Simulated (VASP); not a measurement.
Calculation: r2SCAN+rVV10, VASP's PBE PAW potentials (set 64) (plane waves; VASP).

The input files of a VASP run:

INCAR:
```
! general
SYSTEM   = InSb
PREC     = Accurate
ENCUT    = 520
LREAL    = .FALSE.
LASPH    = .TRUE.

! electronic loop
EDIFF    = 1E-7
NELM     = 100
ALGO     = Normal
LMAXMIX  = 4
LMIXTAU  = .TRUE.

! smearing
ISMEAR   = 0
SIGMA    = 0.05

! functional
METAGGA  = R2SCAN
LUSE_VDW = .TRUE.
BPARAM   = 11.95
CPARAM   = 0.0093

! ions
ISIF     = 2

! output
LWAVE    = .FALSE.
LCHARG   = .FALSE.
```

POSCAR:
```
InSb
4.661530
  0.0000000000   0.7071067252   0.7071067252
  0.7071067252   0.0000000000   0.7071067252
  0.7071067252   0.7071067252   0.0000000000
In Sb
1 1
Direct
  0.0000000000   0.0000000000   0.0000000000
  0.2500000000   0.2500000000   0.2500000000
```

File KPOINTS:
```
K-points
0
G
 7 7 7
```

POTCAR, in this order: In_d Sb (PBE.64 set). Program: vasp_std.

Output

### OSZICAR
```
       N       E                     dE             d eps       ncg     rms          rms(c)
DAV:   1     0.676795295218E+02    0.67680E+02   -0.82241E+03   520   0.139E+03
DAV:   2    -0.435621458377E+02   -0.11124E+03   -0.10892E+03   535   0.308E+02
DAV:   3    -0.510319010817E+02   -0.74698E+01   -0.74180E+01   670   0.872E+01
DAV:   4    -0.512632021423E+02   -0.23130E+00   -0.23118E+00   676   0.176E+01
DAV:   5    -0.512714254804E+02   -0.82233E-02   -0.82230E-02   740   0.265E+00    0.504E+00
DAV:   6    -0.482273486580E+02    0.30441E+01   -0.17105E+00   625   0.286E+01    0.273E+00
DAV:   7    -0.480492732818E+02    0.17808E+00   -0.49927E-01   535   0.103E+01    0.137E+00
DAV:   8    -0.482356510064E+02   -0.18638E+00   -0.38373E-01   545   0.673E+00    0.984E-01
DAV:   9    -0.481293965497E+02    0.10625E+00   -0.43213E-02   535   0.283E+00    0.664E-01
DAV:  10    -0.481435489264E+02   -0.14152E-01   -0.82513E-03   560   0.104E+00    0.102E+00
DAV:  11    -0.481519048689E+02   -0.83559E-02   -0.31174E-02   525   0.165E+00    0.422E-01
DAV:  12    -0.481542862576E+02   -0.23814E-02   -0.70322E-03   610   0.582E-01    0.276E-01
DAV:  13    -0.481548903941E+02   -0.60414E-03   -0.42444E-04   540   0.178E-01    0.334E-01
DAV:  14    -0.481541206074E+02    0.76979E-03   -0.39777E-04   540   0.162E-01    0.373E-01
DAV:  15    -0.481531913722E+02    0.92924E-03   -0.49742E-04   550   0.174E-01    0.663E-01
DAV:  16    -0.481520863257E+02    0.11050E-02   -0.12929E-03   528   0.423E-01    0.183E+00
DAV:  17    -0.481539496248E+02   -0.18633E-02   -0.15207E-03   520   0.529E-01    0.763E-01
DAV:  18    -0.481547545075E+02   -0.80488E-03   -0.16316E-03   540   0.450E-01    0.142E-01
DAV:  19    -0.481546918836E+02    0.62624E-04   -0.93156E-05   650   0.998E-02    0.378E-02
DAV:  20    -0.481547863673E+02   -0.94484E-04   -0.11252E-04   520   0.124E-01    0.402E-02
DAV:  21    -0.481547827587E+02    0.36086E-05   -0.30120E-05   550   0.729E-02    0.318E-02
DAV:  22    -0.481547863087E+02   -0.35500E-05   -0.29595E-06   565   0.213E-02    0.292E-02
DAV:  23    -0.481547871958E+02   -0.88714E-06   -0.17925E-06   525   0.185E-02    0.794E-03
DAV:  24    -0.481547872449E+02   -0.49089E-07   -0.16230E-07   443   0.516E-03
   1 F= -.48154787E+02 E0= -.48154674E+02  d E =-.225820E-03
```

OUTCAR:
```
------------------------ aborting loop because EDIFF is reached ----------------------------------------
  FORCE on cell =-STRESS in cart. coord.  units (eV):
  Direction    XX          YY          ZZ          XY          YZ          ZX
  --------------------------------------------------------------------------------------
  Total       -0.5409753     -0.5409753     -0.5409753      0.0000000      0.0000000     -0.0000000
  in kB      -12.1009003    -12.1009003    -12.1009003      0.0000000      0.0000000     -0.0000000
  external PRESSURE =     -12.1009003 kB  Pullay stress =       0.0000000 kB
  volume of cell :       71.63
      direct lattice vectors                 reciprocal lattice vectors
     0.000000000  3.296199213  3.296199213    -0.151689861  0.151689861  0.151689861
     3.296199213  0.000000000  3.296199213     0.151689861 -0.151689861  0.151689861
     3.296199213  3.296199213  0.000000000     0.151689861  0.151689861 -0.151689861
  FREE ENERGIE OF THE ION-ELECTRON SYSTEM (eV)
  ---------------------------------------------------
  free  energy   TOTEN  =       -48.1547872449 eV

  energy  without entropy=      -48.1545614251  energy(sigma->0) =      -48.15467434
```
(Selected blocks of OUTCAR.)

**OUTCAR**
```
 val. band max:        4.3705713992   @ k =   0.0000   0.0000   0.0000

 cond. band min:       5.1057491524   @ k =   0.4286   0.0000   0.0000


 Fermi energy:         4.3858519266

 k-point     1 :       0.0000    0.0000    0.0000
  band No.  band energies     occupation
      1     -10.6090      2.00000
      2     -10.6090      2.00000
      3     -10.6090      2.00000
      4     -10.5218      2.00000
      5     -10.5218      2.00000
      6      -6.4259      2.00000
      7       4.2819      1.99671
      8       4.3706      1.33444
      9       4.3706      1.33444
     10       4.3706      1.33440
     11       7.5753      0.00000
     12       7.5753      0.00000
     13       7.5753      0.00000

 k-point     2 :       0.1429    0.0000    0.0000
  band No.  band energies     occupation
      1     -10.6169      2.00000
      2     -10.6052      2.00000
      3     -10.6052      2.00000
      4     -10.5220      2.00000
      5     -10.5220      2.00000
      6      -6.2449      2.00000
      7       2.2952      2.00000
      8       4.1234      2.00000
      9       4.1234      2.00000
     10       5.4597      0.00000
     11       7.9245      0.00000
     12       7.9245      0.00000
     13       8.0573      0.00000

 k-point     3 :       0.2857    0.0000    0.0000
  band No.  band energies     occupation
      1     -10.6345      2.00000
      2     -10.5975      2.00000
      3     -10.5975      2.00000
      4     -10.5217      2.00000
      5     -10.5217      2.00000
      6      -5.7539      2.00000
      7       0.3485      2.00000
      8       3.7001      2.00000
      9       3.7001      2.00000
     10       5.3257      0.00000
     11       8.3768      0.00000
     12       8.3768      0.00000
     13       9.7579      0.00000

 k-point     4 :       0.4286    0.0000    0.0000
  band No.  band energies     occupation
      1     -10.6483      2.00000
      2     -10.5921      2.00000
      3     -10.5921      2.00000
...
```

Unless said otherwise, spin-orbit coupling is left out, though it shifts the bands of the heavy elements here.

The compound is InSb in the zinc blende structure. This cell is one point of a volume scan, at 1.03 of the reference volume. The printed band edges don't give a gap: the threefold level at Γ is only partly filled, so InSb comes out gapless here, whereas the real crystal is a semiconductor with a small direct gap.
